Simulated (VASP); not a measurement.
Calculation: PBE GGA, VASP's PBE PAW potentials (set 64) (plane waves; VASP).

Input for VASP

File POSCAR:
```
Ni3Fe
1
    3.6210000000     0.0000000000     0.0000000000
    0.0000000000     3.6210000000     0.0000000000
    0.0000000000     0.0000000000     3.6210000000
Fe Ni
1 3
Direct
  0.0000000000   0.0000000000   0.0000000000
  0.0000000000   0.5000000000   0.5000000000
  0.5000000000   0.0000000000   0.5000000000
  0.5000000000   0.5000000000   0.0000000000
```

File KPOINTS:
```
Automatic mesh
0
Gamma
8 8 8
0 0 0
```

INCAR:
```
SYSTEM = Ni3Fe
PREC = Accurate
ENCUT = 400
EDIFF = 1E-6
NELM = 100
ALGO = Normal
LREAL = .FALSE.
LASPH = .TRUE.
ISMEAR = 1
SIGMA = 0.1
GGA = PE
LMAXMIX = 4
ISPIN = 2
MAGMOM = 0 0 0 0
LORBIT = 10
LWAVE = .FALSE.
LCHARG = .FALSE.
ISIF = 2
```

POTCAR, in this order: Fe Ni (PBE.64 set). Program: vasp_std.

Problem. What does the run give for the energy per atom (σ→0), cell moment, pressure, band gap (on the k-mesh)?

Solution. 
```
Quantity                                                    Result
------------------------  ----------------------------------------
energy per atom (σ→0)                           -570.9 kJ/mol-atom
cell moment                                                0.00 μB
band gap (on the k-mesh)  none (metal, semimetal or under 0.01 eV)
pressure                                                -17.94 GPa
```

OSZICAR:
```
...
DAV:   9    -0.236801104929E+02    0.22333E-01   -0.23226E-01  3513   0.593E+00    0.990E-01
DAV:  10    -0.236675147540E+02    0.12596E-01   -0.30289E-02  4252   0.192E+00    0.173E-01
DAV:  11    -0.236673731280E+02    0.14163E-03   -0.28297E-03  4028   0.734E-01    0.171E-01
DAV:  12    -0.236674191798E+02   -0.46052E-04   -0.11703E-04  4173   0.120E-01    0.194E-01
DAV:  13    -0.236672053847E+02    0.21380E-03   -0.64816E-04  4667   0.278E-01    0.599E-02
DAV:  14    -0.236672311421E+02   -0.25757E-04   -0.30073E-05  3858   0.612E-02    0.264E-02
DAV:  15    -0.236672315103E+02   -0.36823E-06   -0.59677E-06  3559   0.338E-02
   1 F= -.23667232E+02 E0= -.23668294E+02  d E =0.318879E-02  mag=     0.0018
```

The compound is Ni3Fe in the L1_2 structure. Ni3Fe is a ferromagnet, but this run started from zero moments and stayed non-magnetic, so its energy and pressure are those of the non-magnetic state, not of the ground state. The cell was not relaxed at this level, and the negative pressure means that it would shrink in this state. The run is one of a series of settings (MAGMOM = 0 0 0 0 against the base run), some of them coarse on purpose.
